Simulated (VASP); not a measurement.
# LaSb (P6_3/mmc) in VASP: notebook

LaSb is run at these levels: PBE, r2SCAN; tasks: single point.

All numbers are computed with VASP 6.6.1; they aren't measurements. Logs are shortened: lines on timing, memory, paths and dates and some standing lists are left out, and cuts for length are marked.

### 1 The cell of the first run

It takes space group P6_3/mmc (No. 194, hexagonal). Conventional cell: a = 4.581 Å, b = 4.581 Å, c = 8.031 Å, α = 90.00°, β = 90.00°, γ = 120.00°. La (site symmetry -3m) has 6 Sb at 3.32 Å and 2 La at 4.02 Å within 4.4 Å. Within 4.4 Å of Sb (site symmetry -6m2) lie 6 La at 3.32 Å.

### 2 Single point, PBE

INCAR reads:

```
  PREC = Accurate
  ENCUT = 500
  EDIFF = 1E-6
  ISMEAR = -1
  SIGMA = 0.02
  LREAL = False
  LASPH = True
  NELM = 200
  ALGO = Normal
  ISIF = 2
  LWAVE = False
  LCHARG = False
  GGA = PE
  NBANDS = 24
  GGA_COMPAT = False
  LMAXMIX = 6
```

KPOINTS reads:

```
Automatic mesh
0
Gamma
  6 6 4
```

POSCAR reads:

```
LaSb
1.0
    4.5811943518      0.0000000000      0.0000000000
   -2.2905971759      3.9674306883      0.0000000000
    0.0000000000      0.0000000000      8.0312327661
La Sb
2 2
Direct
    0.0000000000      0.0000000000      0.0000000000
    0.0000000000      0.0000000000      0.5000000000
    0.3333333333      0.6666666667      0.2500000000
    0.6666666667      0.3333333333      0.7500000000
```

Potentials or basis: VASP PAW PBE potentials, release 64 (La, Sb).

The run is started by

```sh
$ cat potpaw_PBE.64/La/POTCAR potpaw_PBE.64/Sb/POTCAR > POTCAR
$ mpirun -np 1 vasp_std > vasp.out
```

OUTCAR:

```text
PREC = Accurate
   ENCUT = 500
   EDIFF = 1E-6
   ISMEAR = -1
   LREAL = False
   LASPH = True
   NELM = 200
   ISIF = 2
   GGA = PE

 ion  position               nearest neighbor table
   1  0.000  0.000  0.000-   3 3.32   4 3.32   3 3.32   4 3.32   4 3.32   3 3.32
   2  0.000  0.000  0.500-   3 3.32   4 3.32   3 3.32   4 3.32   4 3.32   3 3.32
   3  0.333  0.667  0.250-   1 3.32   2 3.32   1 3.32   2 3.32   1 3.32   2 3.32
   4  0.667  0.333  0.750-   1 3.32   2 3.32   1 3.32   2 3.32   1 3.32   2 3.32

  LATTYP: Found a hexagonal cell.
 ALAT       =     4.5811943518
 C/A-ratio  =     1.7530871099

  Lattice vectors:

 A1 = (   4.5811943518,   0.0000000000,   0.0000000000)
 A2 = (  -2.2905971759,   3.9674306883,   0.0000000000)
 A3 = (   0.0000000000,   0.0000000000,   8.0312327661)

Analysis of symmetry for initial positions (statically):
=====================================================================
 Subroutine PRICEL returns:
 Original cell was already a primitive cell.

 Routine SETGRP: Setting up the symmetry group for a
 hexagonal supercell.

 Subroutine GETGRP returns: Found 24 space group operations
 (whereof 12 operations were pure point group operations)
 out of a pool of 24 trial point group operations.

The static configuration has the point symmetry D_3d.
 The point group associated with its full space group is D_6h.

Analysis of symmetry for dynamics (positions and initial velocities):
=====================================================================
 Subroutine PRICEL returns:
 Original cell was already a primitive cell.

 Routine SETGRP: Setting up the symmetry group for a
 hexagonal supercell.

 Subroutine GETGRP returns: Found 24 space group operations
 (whereof 12 operations were pure point group operations)
 out of a pool of 24 trial point group operations.

The dynamic configuration has the point symmetry D_3d.
 The point group associated with its full space group is D_6h.

 Subroutine INISYM returns: Found 24 space group operations
 (whereof 12 operations are pure point group operations),
 and found     1 'primitive' translations

----------------------------------------------------------------------------------------

                                     Primitive cell

  volume of cell :     145.9722

[... 84 lines left out ...]
   LSORBIT =      F    spin-orbit coupling
   LASPH  =      T    aspherical Exc in radial PAW
   ENCUT  =  500.0 eV  36.75 Ry    6.06 a.u.   8.35  8.35 14.64*2*pi/ulx,y,z
   NELM   =    200;   NELMIN=  2; NELMDL= -5     # of ELM steps
   EDIFF  = 0.1E-05   stopping-criterion for ELM
   LREAL  =      F    real-space projection
   EDIFFG = 0.1E-04   stopping-criterion for IOM
   NSW    =      0    number of steps for IOM
   IBRION =     -1    ionic relax: 0-MD 1-quasi-New 2-CG
   NFREE  =      0    steps in history (QN), initial steepest desc. (CG)
   ISIF   =      2    stress and relaxation
   ISYM   =      2    0-nonsym 1-usesym 2-fastsym
   POTIM  = 0.5000    time-step for ionic-motion
   TEBEG  =    0.0;   TEEND  =   0.0 temperature during run
   PSTRESS=    0.0 pullay stress
   NELECT =      32.0000    total number of electrons
   NUPDOWN=      -1.0000    fix difference up-down
   EMIN   =  10.00;   EMAX   =-10.00  energy-range for DOS
   EFERMI =   0.00;   METHOD = LEGACY
   ISMEAR =    -1;   SIGMA  =   0.02  broadening in eV -4-tet -1-fermi 0-gaus
   EFERMI_NEDOS =   21; number of points for ismear=-14 and -15
   IALGO  =     38    algorithm
   IMIX   =      4    mixing-type and parameters
     AMIX     =   0.40;   BMIX     =  1.00
     AMIX_MAG =   1.60;   BMIX_MAG =  1.00
  volume/ion in A,a.u.               =      36.49       246.27
  Fermi-wavevector in a.u.,A,eV,Ry     =   0.987116  1.865378 13.257482  0.974397
  Thomas-Fermi vector in A             =   2.118546
   LORBIT       =      0    0 simple, 1 ext, 2 COOP (PROOUT), +10 PAW based schemes
   GGA     = PE    functional components
   LHFCALC =     F    Hartree Fock is set to
   AEXX    =    0.0000 exact exchange contribution
   IVDW    =     0    specifies the selected vdW correction
   LEPSILON=     F    determine dielectric tensor
   LRPA    =     F    only Hartree local field effects (RPA)
 non-spin polarized calculation
  energy-cutoff  :      500.00
  volume of cell :      145.97
 maximum number of plane-waves:      3731
 NGX is ok and might be reduce to    36
   NGX = 17   NGY = 17   NGZ = 29

 number of electron      32.0000000 magnetization

 Free energy of the ion-electron system (eV)
  ---------------------------------------------------
  ext. energy  EPLUGINS =         0.00000000
  ---------------------------------------------------
  free energy    TOTEN  =       -22.55247470 eV

  energy without entropy =      -22.55135351  energy(sigma->0) =      -22.55191410

 E-fermi :   6.1281     XC(G=0):  -9.0908

 val. band max:        6.1187797030   @ k =   0.5000  -0.0000   0.0000
 cond. band min:       6.1295689691   @ k =   0.0000   0.0000   0.0000
 fundamental gap:      0.0107892661
 Fermi energy:         6.1281456069

 k-point     1 :       0.0000    0.0000    0.0000
  band No.  band energies     occupation
      1     -26.6601      2.00000
      2     -26.6300      2.00000
      3     -10.6476      2.00000
      4     -10.2874      2.00000
      5     -10.2874      2.00000
      6     -10.2364      2.00000
[... 556 lines left out ...]
     23       8.1016      0.00000
     24       8.1169      0.00000

------------------------ aborting loop because EDIFF is reached ----------------------------------------

  FORCE on cell =-STRESS in cart. coord.  units (eV):
  Direction    XX          YY          ZZ          XY          YZ          ZX
  --------------------------------------------------------------------------------------
  -------------------------------------------------------------------------------------
  Total       -0.1658929     -0.1658929     -0.1070149      0.0000000      0.0000000     -0.0000000
  in kB       -1.8208243     -1.8208243     -1.1745857      0.0000000      0.0000000     -0.0000000
  external PRESSURE =      -1.6054115 kB  Pullay stress =       0.0000000 kB

 VOLUME and BASIS-vectors are now :
 -----------------------------------------------------------------------------
  energy-cutoff  :      500.00
  volume of cell :      145.97
      direct lattice vectors                 reciprocal lattice vectors
     4.581194352  0.000000000  0.000000000     0.218283688  0.126026146  0.000000000
    -2.290597176  3.967430688  0.000000000     0.000000000  0.252052292  0.000000000
     0.000000000  0.000000000  8.031232766     0.000000000  0.000000000  0.124513886

 POSITION                                       TOTAL-FORCE (eV/Angst)
 -----------------------------------------------------------------------------------
      0.00000      0.00000      0.00000        -0.000000      0.000000      0.000000
      0.00000      0.00000      4.01562        -0.000000      0.000000      0.000000
     -0.00000      2.64495      2.00781        -0.000000      0.000000     -0.000000
      2.29060      1.32248      6.02342         0.000000      0.000000     -0.000000
 -----------------------------------------------------------------------------------
    total drift:                               -0.000000      0.000000     -0.000000

  FREE ENERGIE OF THE ION-ELECTRON SYSTEM (eV)
  ---------------------------------------------------
  free  energy   TOTEN  =       -22.5524747003 eV

  energy  without entropy=      -22.5513535078  energy(sigma->0) =      -22.55191410
```

OSZICAR:

```text
N       E                     dE             d eps       ncg     rms          rms(c)
DAV:   1     0.328902291849E+03    0.32890E+03   -0.10591E+04  1008   0.149E+03
DAV:   2     0.265858317485E+02   -0.30232E+03   -0.29342E+03  1560   0.275E+02
DAV:   3    -0.196497183072E+02   -0.46236E+02   -0.45794E+02  1440   0.149E+02
DAV:   4    -0.224203944853E+02   -0.27707E+01   -0.27450E+01  1976   0.330E+01
DAV:   5    -0.226491353347E+02   -0.22874E+00   -0.22823E+00  1648   0.903E+00    0.505E+00
DAV:   6    -0.225389921677E+02    0.11014E+00   -0.10558E+00  1912   0.587E+00    0.310E+00
DAV:   7    -0.225411797635E+02   -0.21876E-02   -0.24717E-01  1648   0.361E+00    0.976E-01
DAV:   8    -0.225525130089E+02   -0.11333E-01   -0.44382E-02  1960   0.191E+00    0.252E-01
DAV:   9    -0.225523039927E+02    0.20902E-03   -0.37507E-03  1560   0.426E-01    0.911E-02
DAV:  10    -0.225524331449E+02   -0.12915E-03   -0.55233E-04  2000   0.258E-01    0.310E-02
DAV:  11    -0.225524722206E+02   -0.39076E-04   -0.58107E-05  1440   0.486E-02    0.683E-03
DAV:  12    -0.225524750255E+02   -0.28049E-05   -0.96117E-06  1840   0.291E-02    0.375E-03
DAV:  13    -0.225524747003E+02    0.32523E-06   -0.12342E-06  1064   0.918E-03
   1 F= -.22552475E+02 E0= -.22551914E+02  d E =-.112119E-02
```

stdout:

```text
POSCAR found type information on POSCAR LaSb
 POSCAR found :  2 types and       4 ions
 scaLAPACK will be used
 LDA part: xc-table for (Slater+PW92), standard interpolation
 POSCAR, INCAR and KPOINTS ok, starting setup
 FFT: planning ... GRIDC
 FFT: planning ... GRID_SOFT
 FFT: planning ... GRID
 WAVECAR not read
 entering main loop
```

Run time: 77 s. Hardware: 1 thread of Intel Xeon (Emerald Rapids), shared host; peak memory 0.31 GiB.

What came out:

* Free energy: -22.5525 eV
* Pressure: -0.2 GPa
* Band gap on the k mesh: zero (bands 16 and 17 overlap by 0.29 eV)

Caveat: semilocal functionals underestimate gaps, and a narrow one can read as zero; spin-orbit coupling is left out, which moves the levels of the heavy elements.

### 3 Single point, r2SCAN

POSCAR is that of step 2.

INCAR.step1 reads:

```
SYSTEM = LaSb
PREC = Accurate
ENCUT = 550
ISMEAR = -1
SIGMA = 0.02
LREAL = .FALSE.
LASPH = .TRUE.
NELM = 200
NBANDS = 24
GGA = PE
ALGO = Normal
EDIFF = 1E-5
LWAVE = .TRUE.
LCHARG = .FALSE.
GGA_COMPAT = .FALSE.
LMAXMIX = 6
```

INCAR.step2 reads:

```
SYSTEM = LaSb
PREC = Accurate
ENCUT = 550
EDIFF = 1E-6
ISMEAR = -1
SIGMA = 0.02
LREAL = .FALSE.
LASPH = .TRUE.
NELM = 200
ALGO = Normal
ISIF = 2
LWAVE = .FALSE.
LCHARG = .TRUE.
METAGGA = R2SCAN
LMIXTAU = .TRUE.
LELF = .TRUE.
LVHAR = .TRUE.
NBANDS = 24
ISTART = 1
GGA_COMPAT = .FALSE.
LMAXMIX = 6
```

KPOINTS reads:

```
regular mesh
0
G
  6 6 4
  0 0 0
```

Potentials or basis: VASP PAW PBE potentials, release 64 (La, Sb).

The run is started by

```sh
$ cat potpaw_PBE.64/La/POTCAR potpaw_PBE.64/Sb/POTCAR > POTCAR
$ cp INCAR.step1 INCAR
$ mpirun -np 1 vasp_std > vasp.out
$ cp INCAR.step2 INCAR
$ mpirun -np 1 vasp_std > vasp.out
```

Wall time 5.6 min (1 thread of Intel Xeon (Emerald Rapids), shared host); peak memory 0.36 GiB.

Results (log left out):

| Item | Value |
| --- | --- |
| Free energy | -116.3917 eV |
| Pressure | 0.0 GPa |
| Band gap on the k mesh | zero (bands 16 and 17 overlap by 0.07 eV) |

Levels at points of the mesh, in eV from the Fermi level:
```csv
k point,band 14,band 15,band 16,band 17,band 18,band 19
"(0.00, 0.00, 0.00)",-0.24,-0.03,0.08,0.08,1.51,1.51
"(0.50, 0.00, 0.00)",-1.55,-1.09,-0.44,0.01,1.68,1.95
"(0.00, 0.00, 0.50)",-1.00,-1.00,-1.00,1.32,1.32,1.86
"(0.50, 0.00, 0.50)",-1.52,-1.22,-1.22,0.97,0.97,2.01
```

Caveat: semilocal functionals underestimate gaps, and a narrow one can read as zero; the PAW data sets were made with another functional, which shifts forces and pressure a little; spin-orbit coupling is left out, which moves the levels of the heavy elements.

The gap in the log of VASP goes by the Fermi energy; the results here count the filled bands.